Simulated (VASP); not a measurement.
Computed with r2SCAN meta-GGA, VASP's PBE PAW potentials (set 64) (plane waves; VASP 6.6.1).

VASP ran on this input.

**KPOINTS_OPT**
```
k-points along high-symmetry lines
10
Line-mode
Reciprocal
  0.000000   0.000000   0.000000 ! GAMMA
  0.500000   0.000000   0.500000 ! X

  0.500000   0.000000   0.500000 ! X
  0.625000   0.250000   0.625000 ! U

  0.375000   0.375000   0.750000 ! K
  0.000000   0.000000   0.000000 ! GAMMA

  0.000000   0.000000   0.000000 ! GAMMA
  0.500000   0.500000   0.500000 ! L

  0.500000   0.500000   0.500000 ! L
  0.500000   0.250000   0.750000 ! W

  0.500000   0.250000   0.750000 ! W
  0.500000   0.000000   0.500000 ! X
```

File KPOINTS:
```
Automatic mesh
0
Gamma
10 10 10
0 0 0
```

**INCAR**
```
LORBIT = 11
METAGGA = R2SCAN
NEDOS = 601
ENCUT = 520   # plane-wave cut-off (eV)
ISIF = 2   # forces and stress, cell fixed
LREAL = F   # projection in real space or not
ISMEAR = -5   # tetrahedra, Bloechl
LCHARG = F
LEFG = T
NELM = 100   # most electronic steps
ALGO = Normal   # blocked Davidson
EDIFF = 1E-7   # SCF stop (eV)
SYSTEM = Be2C
LMIXTAU = T
LWAVE = F
PREC = Accurate
LASPH = T   # aspherical one-centre terms
```

**POSCAR**
```
Be2C
1.0
  0.0000000000   2.1640810317   2.1640810317
  2.1640810317   0.0000000000   2.1640810317
  2.1640810317   2.1640810317   0.0000000000
Be C
2 1
Cartesian
  1.0820405158   1.0820405158   1.0820405158
  3.2461215475   3.2461215475   3.2461215475
  0.0000000000   0.0000000000   0.0000000000
```

POTCAR, in this order: Be C (PBE.64 set). Program: vasp_std.

### Question
What does the run give for the energy per atom (σ→0), band gap (over mesh and band path)?

### Answer

* **energy per atom (σ→0)**: -6.490 eV/atom
* **band gap (over mesh and band path)**: 1.52 eV

### OSZICAR
```
...
DAV:  17    -0.194712591067E+02   -0.17976E-05   -0.24049E-08   440   0.205E-03    0.110E-03
DAV:  18    -0.194712576177E+02    0.14890E-05   -0.14320E-08   456   0.141E-03    0.170E-04
DAV:  19    -0.194712584521E+02   -0.83448E-06   -0.24709E-09   448   0.642E-04    0.181E-04
DAV:  20    -0.194712582124E+02    0.23976E-06   -0.76011E-10   456   0.251E-04    0.724E-05
DAV:  21    -0.194712583023E+02   -0.89898E-07   -0.85613E-10   456   0.232E-04
   1 F= -.19471258E+02 E0= -.19471258E+02  d E =0.000000E+00
       N       E                     dE             ncg
       N       E                     dE             ncg
```

The compound is Be2C in the antifluorite structure. It was relaxed first.
